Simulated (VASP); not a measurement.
# ScAlN2 (P-4m2) in VASP: single point with PBE

Aim: the single point of ScAlN2 with PBE.

All numbers are computed with VASP 6.6.1; they aren't measurements. Logs are shortened: lines on timing, memory, paths and dates and some standing lists are left out, and cuts for length are marked.

## Step 1: The crystal as given

Symmetry: P-4m2, No. 115, tetragonal system. Conventional cell: a = 3.458 Å, b = 3.458 Å, c = 4.891 Å, α = 90.00°, β = 90.00°, γ = 90.00°. Al (site symmetry -4m2) has 4 N at 2.12 Å as nearest neighbours. Around Sc (site symmetry -4m2) lie 4 N at 2.12 Å. N (site symmetry 2mm) is surrounded by 2 Al at 2.12 Å and 2 Sc at 2.12 Å.

The cell was built by a generator and needn't be a form met in nature.

## Step 2: Single point, PBE

Contents of INCAR:

```
SYSTEM = ScAlN2
ALGO = Normal ; EDIFF = 1E-6
ENCUT = 520 ; GGA = PE
ISIF = 2 ; ISMEAR = 0
LASPH = .True. ; LCHARG = .False.
LREAL = .False. ; LWAVE = .False.
NBANDS = 20 ; NELM = 60
PREC = Accurate ; SIGMA = 0.1
```

Contents of KPOINTS:

```
k-points
0
Gamma
  6 6 4
  0 0 0
```

Contents of POSCAR:

```
ScAlN2
1.0
    3.4581100000      0.0000000000      0.0000000000
    0.0000000000      3.4581100000      0.0000000000
    0.0000000000      0.0000000000      4.8905000000
Al Sc N
1 1 2
Direct
    0.0000000000      0.0000000000      0.0000000000
    0.5000000000      0.5000000000      0.5000000000
    0.0000000000      0.5000000000      0.2500000000
    0.5000000000      0.0000000000      0.7500000000
```

Potentials or basis: VASP PAW PBE potentials, release 64 (Al, Sc_sv, N).

Started as:

```console
$ cat potpaw_PBE.64/Al/POTCAR potpaw_PBE.64/Sc_sv/POTCAR potpaw_PBE.64/N/POTCAR > POTCAR
$ mpirun -np 1 vasp_std > vasp.out
```

OUTCAR:

```text
SYSTEM = ScAlN2
   EDIFF = 1E-6
   ENCUT = 520
   GGA = PE
   ISIF = 2
   ISMEAR = 0
   LASPH = .True.
   LREAL = .False.
   NELM = 60
   PREC = Accurate

 ion  position               nearest neighbor table
   1  0.000  0.000  0.000-   3 2.12   4 2.12   3 2.12   4 2.12
   2  0.500  0.500  0.500-   3 2.12   4 2.12   4 2.12   3 2.12
   3  0.000  0.500  0.250-   1 2.12   2 2.12   1 2.12   2 2.12
   4  0.500  0.000  0.750-   1 2.12   2 2.12   2 2.12   1 2.12

  LATTYP: Found a simple tetragonal cell.
 ALAT       =     3.4581100000
 C/A-ratio  =     1.4142118093

  Lattice vectors:

 A1 = (   3.4581100000,   0.0000000000,   0.0000000000)
 A2 = (   0.0000000000,   3.4581100000,   0.0000000000)
 A3 = (   0.0000000000,   0.0000000000,   4.8905000000)

Analysis of symmetry for initial positions (statically):
=====================================================================
 Subroutine PRICEL returns:
 Original cell was already a primitive cell.

 Routine SETGRP: Setting up the symmetry group for a
 simple tetragonal supercell.

 Subroutine GETGRP returns: Found  8 space group operations
 (whereof  8 operations were pure point group operations)
 out of a pool of 16 trial point group operations.

The static configuration has the point symmetry D_2d.

Analysis of symmetry for dynamics (positions and initial velocities):
=====================================================================
 Subroutine PRICEL returns:
 Original cell was already a primitive cell.

 Routine SETGRP: Setting up the symmetry group for a
 simple tetragonal supercell.

 Subroutine GETGRP returns: Found  8 space group operations
 (whereof  8 operations were pure point group operations)
 out of a pool of 16 trial point group operations.

The dynamic configuration has the point symmetry D_2d.

 Subroutine INISYM returns: Found  8 space group operations
 (whereof  8 operations are pure point group operations),
 and found     1 'primitive' translations

----------------------------------------------------------------------------------------

                                     Primitive cell

  volume of cell :      58.4832

  direct lattice vectors                    reciprocal lattice vectors
[... 83 lines left out ...]
   ISTART =      0    job   : 0-new  1-cont  2-samecut
   ICHARG =      2    charge: 1-file 2-atom 10-const
   ISPIN  =      1    spin polarized calculation?
   LNONCOLLINEAR =      F non collinear calculations
   LSORBIT =      F    spin-orbit coupling
   LASPH  =      T    aspherical Exc in radial PAW
   ENCUT  =  520.0 eV  38.22 Ry    6.18 a.u.   6.43  6.43  9.09*2*pi/ulx,y,z
   NELM   =     60;   NELMIN=  2; NELMDL= -5     # of ELM steps
   EDIFF  = 0.1E-05   stopping-criterion for ELM
   LREAL  =      F    real-space projection
   EDIFFG = 0.1E-04   stopping-criterion for IOM
   NSW    =      0    number of steps for IOM
   IBRION =     -1    ionic relax: 0-MD 1-quasi-New 2-CG
   NFREE  =      0    steps in history (QN), initial steepest desc. (CG)
   ISIF   =      2    stress and relaxation
   ISYM   =      2    0-nonsym 1-usesym 2-fastsym
   POTIM  = 0.5000    time-step for ionic-motion
   TEBEG  =    0.0;   TEEND  =   0.0 temperature during run
   PSTRESS=    0.0 pullay stress
   NELECT =      24.0000    total number of electrons
   NUPDOWN=      -1.0000    fix difference up-down
   EMIN   =  10.00;   EMAX   =-10.00  energy-range for DOS
   EFERMI =   0.00;   METHOD = LEGACY
   ISMEAR =     0;   SIGMA  =   0.10  broadening in eV -4-tet -1-fermi 0-gaus
   EFERMI_NEDOS =   21; number of points for ismear=-14 and -15
   IALGO  =     38    algorithm
   IMIX   =      4    mixing-type and parameters
     AMIX     =   0.40;   BMIX     =  1.00
     AMIX_MAG =   1.60;   BMIX_MAG =  1.00
  volume/ion in A,a.u.               =      14.62        98.67
  Fermi-wavevector in a.u.,A,eV,Ry     =   1.216564  2.298973 20.137002  1.480028
  Thomas-Fermi vector in A             =   2.351914
   LORBIT       =      0    0 simple, 1 ext, 2 COOP (PROOUT), +10 PAW based schemes
   GGA     = PE    functional components
   LHFCALC =     F    Hartree Fock is set to
   AEXX    =    0.0000 exact exchange contribution
   IVDW    =     0    specifies the selected vdW correction
   LEPSILON=     F    determine dielectric tensor
   LRPA    =     F    only Hartree local field effects (RPA)
 non-spin polarized calculation
 Gauss-broadening in eV      SIGMA  =   0.10
  energy-cutoff  :      520.00
  volume of cell :       58.48
 maximum number of plane-waves:      1634
 NGX is ok and might be reduce to    28
   NGX = 13   NGY = 13   NGZ = 19

 number of electron      23.9999999 magnetization

 Free energy of the ion-electron system (eV)
  ---------------------------------------------------
  ext. energy  EPLUGINS =         0.00000000
  ---------------------------------------------------
  free energy    TOTEN  =       -31.53694099 eV

  energy without entropy =      -31.53694099  energy(sigma->0) =      -31.53694099

 E-fermi :   3.3414     XC(G=0):  -9.9561

 val. band max:        2.9364387378   @ k =   0.5000   0.5000   0.0000
 cond. band min:       5.0825904442   @ k =   0.0000   0.0000   0.0000
 fundamental gap:      2.1461517064
 Fermi energy:         3.3414027438

 k-point     1 :       0.0000    0.0000    0.0000
  band No.  band energies     occupation
      1     -44.2691      2.00000
      2     -22.9661      2.00000
      3     -22.8973      2.00000
      4     -22.8973      2.00000
      5      -9.8546      2.00000
      6      -8.4442      2.00000
[... 541 lines left out ...]
     19      10.6821      0.00000
     20      11.4426      0.00000

 [... further k-points ...]
[... 5 lines left out ...]
  --------------------------------------------------------------------------------------
  -------------------------------------------------------------------------------------
  Total       -5.6512105     -5.6512105     -5.7456737      0.0000000      0.0000000     -0.0000000
  in kB     -154.8179086   -154.8179086   -157.4057777      0.0000000      0.0000000     -0.0000000
  external PRESSURE =    -155.6805317 kB  Pullay stress =       0.0000000 kB

 VOLUME and BASIS-vectors are now :
 -----------------------------------------------------------------------------
  energy-cutoff  :      520.00
  volume of cell :       58.48
      direct lattice vectors                 reciprocal lattice vectors
     3.458110000  0.000000000  0.000000000     0.289175301  0.000000000  0.000000000
     0.000000000  3.458110000  0.000000000     0.000000000  0.289175301  0.000000000
     0.000000000  0.000000000  4.890500000     0.000000000  0.000000000  0.204478070

 POSITION                                       TOTAL-FORCE (eV/Angst)
 -----------------------------------------------------------------------------------
      0.00000      0.00000      0.00000        -0.000000     -0.000000      0.000000
      1.72906      1.72906      2.44525        -0.000000      0.000000      0.000000
      0.00000      1.72906      1.22263        -0.000000     -0.000000     -1.668190
      1.72906      0.00000      3.66788         0.000000     -0.000000      1.668190
 -----------------------------------------------------------------------------------
    total drift:                                0.000000      0.000000      0.000000

  FREE ENERGIE OF THE ION-ELECTRON SYSTEM (eV)
  ---------------------------------------------------
  free  energy   TOTEN  =       -31.5369409937 eV

  energy  without entropy=      -31.5369409936  energy(sigma->0) =      -31.53694099
```

OSZICAR:

```text
N       E                     dE             d eps       ncg     rms          rms(c)
DAV:   1     0.242643115123E+03    0.24264E+03   -0.11538E+04  1216   0.115E+03
DAV:   2    -0.804579319093E+01   -0.25069E+03   -0.24348E+03  1236   0.367E+02
DAV:   3    -0.377507120976E+02   -0.29705E+02   -0.28823E+02  1836   0.116E+02
DAV:   4    -0.387261041138E+02   -0.97539E+00   -0.97285E+00  1836   0.228E+01
DAV:   5    -0.387349991013E+02   -0.88950E-02   -0.88909E-02  1600   0.205E+00    0.170E+01
DAV:   6    -0.317477738711E+02    0.69872E+01   -0.35883E+01  1952   0.446E+01    0.675E+00
DAV:   7    -0.315937303439E+02    0.15404E+00   -0.20837E+00  1872   0.122E+01    0.445E+00
DAV:   8    -0.315521594496E+02    0.41571E-01   -0.38329E-01  1936   0.711E+00    0.108E+00
DAV:   9    -0.315403997269E+02    0.11760E-01   -0.23455E-02  1868   0.198E+00    0.698E-01
DAV:  10    -0.315369971175E+02    0.34026E-02   -0.23628E-02  1920   0.164E+00    0.206E-01
DAV:  11    -0.315370194666E+02   -0.22349E-04   -0.21683E-03  1544   0.301E-01    0.776E-02
DAV:  12    -0.315369429312E+02    0.76535E-04   -0.47997E-04  1948   0.274E-01    0.241E-02
DAV:  13    -0.315369404113E+02    0.25199E-05   -0.24379E-05  1896   0.492E-02    0.739E-03
DAV:  14    -0.315369409937E+02   -0.58234E-06   -0.62085E-06  1688   0.287E-02
   1 F= -.31536941E+02 E0= -.31536941E+02  d E =-.301236E-10
```

Run time: 15 s. Hardware: 1 thread of Intel Xeon 6975P-C (Granite Rapids), shared host; peak memory 0.19 GiB.

What came out:

```
Free energy            : -31.5369 eV
Pressure               : -15.6 GPa
Largest force          : 1.668 eV/Å
Band gap on the k mesh : 2.15 eV, indirect (least direct gap 2.90 eV)
```

Forces in eV/Å, atoms in the order of the input:
```
Al   0.000  0.000  0.000
Sc   0.000  0.000  0.000
N    0.000  0.000 -1.668
N    0.000  0.000  1.668
```

Levels at points of the mesh, in eV from the valence-band top:
```csv
k point,band 9,band 10,band 11,band 12,band 13,band 14,band 15,band 16
"(0.00, 0.00, 0.00)",-0.84,-0.84,-0.75,-0.75,2.15,2.99,5.02,5.14
"(0.50, 0.00, 0.00)",-0.99,-0.98,-0.82,-0.49,4.19,5.09,5.10,5.12
"(0.50, 0.50, 0.00)",-1.59,-1.00,-1.00,0.00,3.01,3.01,3.66,5.57
"(0.00, 0.00, 0.50)",-1.41,-1.41,-0.08,-0.08,3.82,4.80,5.10,5.16
"(0.50, 0.00, 0.50)",-0.76,-0.64,-0.57,-0.50,4.43,4.75,5.00,5.58
"(0.50, 0.50, 0.50)",-1.15,-1.10,-1.10,-0.81,3.26,3.26,5.17,5.39
```

Caveat: so large a pressure means that the cell lies far from this level's equilibrium, or that cutoff or potentials fall short; forces of over 1 eV/Å show positions far from the minimum, so gaps and moduli don't describe the material at rest. A k mesh can miss the band edges.
